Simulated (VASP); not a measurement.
The input files of a VASP run:

File POSCAR:
```
Mg2Ge
1.0
  0.0000000000   3.1477254382   3.1477254382
  3.1477254382   0.0000000000   3.1477254382
  3.1477254382   3.1477254382   0.0000000000
Mg Ge
2 1
Cart
  1.5738627191   1.5738627191   1.5738627191
  4.7215881573   4.7215881573   4.7215881573
  0.0000000000   0.0000000000   0.0000000000
```

### INCAR
```
SYSTEM  =  Mg2Ge
PREC  =  Accurate; ENCUT  =  520; LREAL  =  .False.
LASPH  =  .True.
EDIFF  =  1E-7; NELM  =  100; ALGO  =  Normal
LMAXMIX  =  4; LMIXTAU  =  .True.
ISMEAR  =  0; SIGMA  =  0.05
METAGGA  =  R2SCAN
ISIF  =  2
LWAVE  =  .False.; LCHARG  =  .False.
```

File KPOINTS:
```
kpoints
0
gamma
  6 6 6
0 0 0
```

POTCAR, in this order: Mg Ge_d (PBE.64 set). Program: vasp_std.

**Question.** Translate this r2SCAN calculation to the unnamed code.

**Answer.** One equivalent input (not run):
Unnamed-code input:
```yaml
crystal:
  lattice:
    - [0.0000000, 3.1477254, 3.1477254]
    - [3.1477254, 0.0000000, 3.1477254]
    - [3.1477254, 3.1477254, 0.0000000]
  atoms:
    - { symbol: Mg, position: [0.2500000, 0.2500000, 0.2500000] }
    - { symbol: Mg, position: [0.7500000, 0.7500000, 0.7500000] }
    - { symbol: Ge, position: [0.0000000, 0.0000000, 0.0000000] }
kpoints:
  mp_grid: { grid: [6, 6, 6] }
hamiltonian:
  xc: r2scan
  pseudopotentials: { kind: paw }
scf:
  occupations: { method: gaussian, width: 0.05 }
  max_iter: 100
output: { forces: true, stress: true, eigenvalues: true }
```
What does not carry over: each code has its own PAW files, so the cut-off isn't converted (ENCUT is set for VASP's; basis.ecutwfc is left out, and the unnamed code then takes the one that its files recommend); the unnamed code stops its SCF on the density residual and VASP on the energy change (EDIFF).

The compound is Mg2Ge in the antifluorite structure. This cell is one point of a volume scan, at 0.97 of the reference volume.
